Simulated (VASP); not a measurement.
# EuBrO (P4/nmm) in VASP: single point with PBEsol+U

Aim: the single point of EuBrO with PBEsol+U.

All numbers are computed with VASP 6.6.1; they aren't measurements. Logs are shortened: lines on timing, memory, paths and dates and some standing lists are left out, and cuts for length are marked.

## 1. The cell of the first run

Symmetry: P4/nmm, No. 129, tetragonal system. Conventional cell: a = 4.121 Å, b = 4.121 Å, c = 7.266 Å, α = 90.00°, β = 90.00°, γ = 90.00°. Eu (site symmetry 4mm) has 4 O at 2.55 Å and 5 Br at 3.10 to 3.23 Å within 3.4 Å. Within 3.4 Å of O (site symmetry -4m2) lie 4 Eu at 2.55 Å and 4 O at 2.91 Å and 4 Br at 3.27 Å. Within 4.1 Å of Br (site symmetry 4mm) lie 6 Eu at 3.10 to 4.04 Å and 4 O at 3.27 Å and 4 Br at 3.64 Å.

## 2. Single point, PBEsol+U, collinear spin, ferromagnetic start

Contents of INCAR:

```
  PREC = Accurate
  ENCUT = 520
  EDIFF = 1E-6
  ISMEAR = 0
  SIGMA = 0.05
  LREAL = F
  LASPH = T
  NELM = 150
  ALGO = Normal
  ISIF = 2
  LWAVE = F
  LCHARG = F
  ISPIN = 2
  MAGMOM = 6 6 0 0 0 0
  LORBIT = 11
  LMAXMIX = 6
  LDAU = T
  LDAUTYPE = 2
  LDAUL = 3 -1 -1
  LDAUU = 4 0 0
  LDAUJ = 0 0 0
  LDAUPRINT = 1
  GGA = PS
  NBANDS = 43
```

Contents of KPOINTS:

```
regular mesh
0
Gamma
  5 5 3
```

Contents of POSCAR:

```
EuBrO
1.0
    4.1213098800      0.0000000000      0.0000000000
    0.0000000000      4.1213098800      0.0000000000
    0.0000000000      0.0000000000      7.2659395000
Eu O Br
2 2 2
Direct
    0.5000000000      0.0000000000      0.2058000000
    0.0000000000      0.5000000000      0.7942000000
    0.0000000000      0.0000000000      0.0000000000
    0.5000000000      0.5000000000      0.0000000000
    0.5000000000      0.0000000000      0.6497000000
    0.0000000000      0.5000000000      0.3503000000
```

Potentials or basis: VASP PAW PBE potentials, release 64 (Eu, O, Br).

Command:

```
cat potpaw_PBE.64/Eu/POTCAR potpaw_PBE.64/O/POTCAR potpaw_PBE.64/Br/POTCAR > POTCAR
mpirun -np 1 vasp_std > vasp.out
```

OUTCAR:

```text
PREC = Accurate
   ENCUT = 520
   EDIFF = 1E-6
   ISMEAR = 0
   LREAL = F
   LASPH = T
   NELM = 150
   ISIF = 2
   ISPIN = 2
   LORBIT = 11
   GGA = PS

 ion  position               nearest neighbor table
   1  0.500  0.000  0.206-   3 2.55   4 2.55   4 2.55   3 2.55   6 3.10   6 3.10   6 3.10   6 3.10

   2  0.000  0.500  0.794-   3 2.55   4 2.55   3 2.55   4 2.55   5 3.10   5 3.10   5 3.10   5 3.10

   3  0.000  0.000  0.000-   2 2.55   2 2.55   1 2.55   1 2.55
   4  0.500  0.500  0.000-   2 2.55   2 2.55   1 2.55   1 2.55
   5  0.500  0.000  0.650-   2 3.10   2 3.10   2 3.10   2 3.10
   6  0.000  0.500  0.350-   1 3.10   1 3.10   1 3.10   1 3.10

  LATTYP: Found a simple tetragonal cell.
 ALAT       =     4.1213098800
 C/A-ratio  =     1.7630170289

  Lattice vectors:

 A1 = (   4.1213098800,   0.0000000000,   0.0000000000)
 A2 = (   0.0000000000,   4.1213098800,   0.0000000000)
 A3 = (   0.0000000000,   0.0000000000,   7.2659395000)

Analysis of symmetry for initial positions (statically):
=====================================================================
 Subroutine PRICEL returns:
 Original cell was already a primitive cell.

 Routine SETGRP: Setting up the symmetry group for a
 simple tetragonal supercell.

 Subroutine GETGRP returns: Found 16 space group operations
 (whereof  8 operations were pure point group operations)
 out of a pool of 16 trial point group operations.

The static configuration has the point symmetry D_2d.
 The point group associated with its full space group is D_4h.

Analysis of symmetry for dynamics (positions and initial velocities):
=====================================================================
 Subroutine PRICEL returns:
 Original cell was already a primitive cell.

 Routine SETGRP: Setting up the symmetry group for a
 simple tetragonal supercell.

 Subroutine GETGRP returns: Found 16 space group operations
 (whereof  8 operations were pure point group operations)
 out of a pool of 16 trial point group operations.

The dynamic configuration has the point symmetry D_2d.
 The point group associated with its full space group is D_4h.

Analysis of structural, dynamic, and magnetic symmetry:
=====================================================================
 Subroutine PRICEL returns:
 Original cell was already a primitive cell.

 Routine SETGRP: Setting up the symmetry group for a
 simple tetragonal supercell.

 Subroutine GETGRP returns: Found 16 space group operations
 (whereof  8 operations were pure point group operations)
 out of a pool of 16 trial point group operations.

The overall configuration has the point symmetry D_2d.
 The point group associated with its full space group is D_4h.

 Subroutine INISYM returns: Found 16 space group operations
 (whereof  8 operations are pure point group operations),
 and found     1 'primitive' translations

[... 192 lines left out ...]
 -0.0000 -0.0000 -0.0000  0.0047  0.0000 -0.0000  0.0000
  0.0000 -0.0000 -0.0000  0.0000  0.0025 -0.0000  0.0004
 -0.0000 -0.0000 -0.0000 -0.0000 -0.0000  0.0085 -0.0000
  0.0000  0.0000  0.0000  0.0000  0.0004 -0.0000  0.0039

 occupancies and eigenvectors

  o =  0.0023  v =  0.0000  0.0000  0.0000  0.0000  0.0000  0.0000  0.0000  0.0000  0.0000  0.0000  0.0000  0.9624  0.0000 -0.2718      0.0000  0.0000  0.0000  0.0000  0.0000  0.0000  0.0000  0.0000  0.0000  0.0000  0.0000  0.0000  0.0000  0.0000
  o =  0.0023  v =  0.0000  0.0000  0.0000  0.0000  0.0000  0.0000  0.0000  0.2718  0.0000  0.9624  0.0000 -0.0000  0.0000 -0.0000      0.0000  0.0000  0.0000  0.0000  0.0000  0.0000  0.0000  0.0000  0.0000  0.0000  0.0000  0.0000  0.0000  0.0000
  o =  0.0040  v =  0.0000  0.0000  0.0000  0.0000  0.0000  0.0000  0.0000 -0.9624  0.0000  0.2718  0.0000 -0.0000  0.0000 -0.0000      0.0000  0.0000  0.0000  0.0000  0.0000  0.0000  0.0000  0.0000  0.0000  0.0000  0.0000  0.0000  0.0000  0.0000
  o =  0.0040  v =  0.0000  0.0000  0.0000  0.0000  0.0000  0.0000  0.0000  0.0000 -0.0000 -0.0000 -0.0000 -0.2718 -0.0000 -0.9624      0.0000  0.0000  0.0000  0.0000  0.0000  0.0000  0.0000  0.0000  0.0000  0.0000  0.0000  0.0000  0.0000  0.0000
  o =  0.0042  v =  0.0000  0.0000  0.0000  0.0000  0.0000  0.0000  0.0000  0.0000 -1.0000  0.0000 -0.0000  0.0000 -0.0000  0.0000      0.0000  0.0000  0.0000  0.0000  0.0000  0.0000  0.0000  0.0000  0.0000  0.0000  0.0000  0.0000  0.0000  0.0000
  o =  0.0047  v =  0.0000  0.0000  0.0000  0.0000  0.0000  0.0000  0.0000  0.0000 -0.0000 -0.0000  1.0000  0.0000  0.0000 -0.0000      0.0000  0.0000  0.0000  0.0000  0.0000  0.0000  0.0000  0.0000  0.0000  0.0000  0.0000  0.0000  0.0000  0.0000
  o =  0.0085  v =  0.0000  0.0000  0.0000  0.0000  0.0000  0.0000  0.0000  0.0000  0.0000  0.0000  0.0000 -0.0000 -1.0000  0.0000      0.0000  0.0000  0.0000  0.0000  0.0000  0.0000  0.0000  0.0000  0.0000  0.0000  0.0000  0.0000  0.0000  0.0000
  o =  0.3760  v =  0.0000  0.0000  0.0000 -0.0000 -0.0000 -1.0000  0.0000  0.0000  0.0000  0.0000  0.0000  0.0000  0.0000  0.0000      0.0000  0.0000  0.0000  0.0000  0.0000  0.0000  0.0000  0.0000  0.0000  0.0000  0.0000  0.0000  0.0000  0.0000
  o =  0.9870  v = -0.5192  0.0000  0.8547 -0.0000  0.0000  0.0000  0.0000  0.0000  0.0000  0.0000  0.0000  0.0000  0.0000  0.0000      0.0000  0.0000  0.0000  0.0000  0.0000  0.0000  0.0000  0.0000  0.0000  0.0000  0.0000  0.0000  0.0000  0.0000
  o =  0.9870  v =  0.0000 -0.0000  0.0000 -0.0000 -0.8547 -0.0000 -0.5192  0.0000  0.0000  0.0000  0.0000  0.0000  0.0000  0.0000      0.0000  0.0000  0.0000  0.0000  0.0000  0.0000  0.0000  0.0000  0.0000  0.0000  0.0000  0.0000  0.0000  0.0000
  o =  0.9898  v =  0.0000  0.0000  0.0000  0.0000 -0.5192  0.0000  0.8547  0.0000  0.0000  0.0000  0.0000  0.0000  0.0000  0.0000      0.0000  0.0000  0.0000  0.0000  0.0000  0.0000  0.0000  0.0000  0.0000  0.0000  0.0000  0.0000  0.0000  0.0000
  o =  0.9898  v = -0.8547  0.0000 -0.5192  0.0000 -0.0000 -0.0000 -0.0000  0.0000  0.0000  0.0000  0.0000  0.0000  0.0000  0.0000      0.0000  0.0000  0.0000  0.0000  0.0000  0.0000  0.0000  0.0000  0.0000  0.0000  0.0000  0.0000  0.0000  0.0000
  o =  0.9906  v =  0.0000  0.0000 -0.0000 -1.0000 -0.0000  0.0000  0.0000  0.0000  0.0000  0.0000  0.0000  0.0000  0.0000  0.0000      0.0000  0.0000  0.0000  0.0000  0.0000  0.0000  0.0000  0.0000  0.0000  0.0000  0.0000  0.0000  0.0000  0.0000
  o =  0.9907  v =  0.0000 -1.0000 -0.0000 -0.0000 -0.0000 -0.0000  0.0000  0.0000  0.0000  0.0000  0.0000  0.0000  0.0000  0.0000      0.0000  0.0000  0.0000  0.0000  0.0000  0.0000  0.0000  0.0000  0.0000  0.0000  0.0000  0.0000  0.0000  0.0000

 number of electron      60.0000017 magnetization      11.9996985

 Free energy of the ion-electron system (eV)
  ---------------------------------------------------
  ext. energy  EPLUGINS =         0.00000000
  ---------------------------------------------------
  free energy    TOTEN  =       -49.31840318 eV

  energy without entropy =      -49.31306686  energy(sigma->0) =      -49.31573502

 E-fermi :   2.3394     XC(G=0): -10.2996

 val. band max:        2.3348323258   @ k =   0.2000   0.0000   0.0000
 cond. band min:       2.3563649589   @ k =   0.2000   0.0000   0.3333
 fundamental gap:      0.0215326332
 Fermi energy:         2.3394087276

 spin component 1

 k-point     1 :       0.0000    0.0000    0.0000
  band No.  band energies     occupation
      1     -38.5785      1.00000
      2     -38.5682      1.00000
      3     -17.4141      1.00000
      4     -17.0785      1.00000
      5     -17.0785      1.00000
      6     -17.0307      1.00000
[... 529 lines left out ...]
     41       7.7030      0.00000
     42       8.0371      0.00000
 Fermi energy:         2.3394087276

 spin component 2

 k-point     1 :       0.0000    0.0000    0.0000
  band No.  band energies     occupation
      1     -35.7173      1.00000
      2     -35.7021      1.00000
      3     -15.8353      1.00000
      4     -15.0352      1.00000
      5     -15.0352      1.00000
      6     -14.9759      1.00000
[... 529 lines left out ...]
     41       8.7623      0.00000
     42       8.9385      0.00000
 [bands above 42 left out]

------------------------ aborting loop because EDIFF is reached ----------------------------------------

  FORCE on cell =-STRESS in cart. coord.  units (eV):
  Direction    XX          YY          ZZ          XY          YZ          ZX
  --------------------------------------------------------------------------------------
  -------------------------------------------------------------------------------------
  Total       -5.5344157     -5.5344157     -7.7671815      0.0000000      0.0000000     -0.0000000
  in kB      -71.8488859    -71.8488859   -100.8350969      0.0000000      0.0000000     -0.0000000
  external PRESSURE =     -81.5109562 kB  Pullay stress =       0.0000000 kB

 VOLUME and BASIS-vectors are now :
 -----------------------------------------------------------------------------
  energy-cutoff  :      520.00
  volume of cell :      123.41
      direct lattice vectors                 reciprocal lattice vectors
     4.121309880  0.000000000  0.000000000     0.242641303  0.000000000  0.000000000
     0.000000000  4.121309880  0.000000000     0.000000000  0.242641303  0.000000000
     0.000000000  0.000000000  7.265939500     0.000000000  0.000000000  0.137628451

 POSITION                                       TOTAL-FORCE (eV/Angst)
 -----------------------------------------------------------------------------------
      2.06065      0.00000      1.49533        -0.000000      0.000000     -3.390797
      0.00000      2.06065      5.77061         0.000000      0.000000      3.390797
      0.00000      0.00000      0.00000         0.000000      0.000000      0.000000
      2.06065      2.06065      0.00000         0.000000     -0.000000      0.000000
      2.06065      0.00000      4.72068         0.000000      0.000000     -0.647923
      0.00000      2.06065      2.54526         0.000000      0.000000      0.647923
 -----------------------------------------------------------------------------------
    total drift:                                0.000000     -0.000000     -0.000000

  FREE ENERGIE OF THE ION-ELECTRON SYSTEM (eV)
  ---------------------------------------------------
  free  energy   TOTEN  =       -49.3184031824 eV

  energy  without entropy=      -49.3130668604  energy(sigma->0) =      -49.31573502

 total charge

# of ion       s       p       d       f       tot
--------------------------------------------------
    1        2.027   5.698   0.379   6.332  14.436
    2        2.027   5.698   0.379   6.332  14.436
    3        1.562   3.305   0.000   0.000   4.867
    4        1.562   3.305   0.000   0.000   4.867
    5        1.599   3.283   0.013   0.000   4.895
    6        1.599   3.283   0.013   0.000   4.895
--------------------------------------------------
tot         10.377  24.571   0.783  12.665  48.396

 magnetization (x)

# of ion       s       p       d       f       tot
--------------------------------------------------
    1       -0.009  -0.100   0.055   6.274   6.220
    2       -0.009  -0.100   0.055   6.274   6.220
    3       -0.007  -0.335   0.000   0.000  -0.342
    4       -0.007  -0.335   0.000   0.000  -0.342
    5       -0.001  -0.033   0.001   0.000  -0.032
    6       -0.001  -0.033   0.001   0.000  -0.032
--------------------------------------------------
tot         -0.035  -0.934   0.113  12.549  11.693
```

Wall time 9 min (1 thread of AMD EPYC 7R13 (Zen 3), shared host); peak memory 0.31 GiB.

What came out:

- Free energy: -49.3184 eV
- Pressure: -8.2 GPa
- Largest force: 3.391 eV/Å
- Band gap on the k mesh: zero (filled and empty bands touch)
- Net moment: 12.00 μB per cell
- Site moments: Eu +6.22; O -0.34; Br -0.03 μB
- Valence electrons inside the program's atomic spheres: Eu 14.44; O 4.87; Br 4.89

Forces in eV/Å, atoms in the order of the input:
```
Eu   0.000  0.000 -3.391
Eu   0.000  0.000  3.391
O    0.000  0.000  0.000
O    0.000  0.000  0.000
Br   0.000  0.000 -0.648
Br   0.000  0.000  0.648
```

Eigenvalues of the final occupation matrices:
```
    site  spin  trace                         eigenvalues
site 1 f     1   6.31  0.38 0.99 0.99 0.99 0.99 0.99 0.99
site 1 f     2   0.03  0.00 0.00 0.00 0.00 0.00 0.00 0.01
site 2 f     1   6.31  0.38 0.99 0.99 0.99 0.99 0.99 0.99
site 2 f     2   0.03  0.00 0.00 0.00 0.00 0.00 0.00 0.01
```

Caveat: the PAW data sets were made with another functional, which shifts forces and pressure a little; spin-orbit coupling is left out, which moves the levels of the heavy elements. The state reached can hang on the start; a lower one may exist.
